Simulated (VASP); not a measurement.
```
HfO2
1.0
    0.00000     2.54178     2.54178
    2.54178     0.00000     2.54178
    2.54178     2.54178     0.00000
Hf O
1 2
Cartesian
  0.00000   0.00000   0.00000
  1.27089   1.27089   1.27089
  3.81267   3.81267   3.81267
```

Level of theory: PBE GGA, VASP's PBE PAW potentials (set 64) (plane waves; VASP). Run with 400 eV cut-off, 9×9×9 Γ-centred mesh, Fermi-Dirac smearing of 0.020 eV, potentials Hf_pv O.

Problem. Give the electronic dielectric tensor ε∞ (DFPT, local fields included).

Solution. 
```
5.24  0.00  0.00
0.00  5.24  0.00
0.00  0.00  5.24
```

Problem. Give the Born effective charges.

Solution. 
```csv
atom,Z*xx,Z*yy,Z*zz,mean
Hf1,5.50,5.50,5.50,5.50
O2,-2.75,-2.75,-2.75,-2.75
O3,-2.75,-2.75,-2.75,-2.75
```

Problem. And the static tensor with the ions free?

Solution. 
```
41.0  0.00  0.00
0.00  41.0  0.00
0.00  0.00  41.0
```

Problem. Which frequencies do the optical Γ-point modes have (no LO-TO splitting)?

Solution. 216 (×3), 562 (×3) cm⁻¹.

The structure is cubic fluorite HfO2 (Fm-3m), a high-temperature phase held here by symmetry; the ground state is monoclinic, with a much lower static dielectric constant. The cell was not relaxed at this level, and the lower optical mode, and with it the static tensor, depends strongly on the lattice constant. The run is one of a series of settings (EDIFF = 1E-8, IBRION = 8, LEPSILON = .TRUE., NSW = 1 against the base run), some of them coarse on purpose.
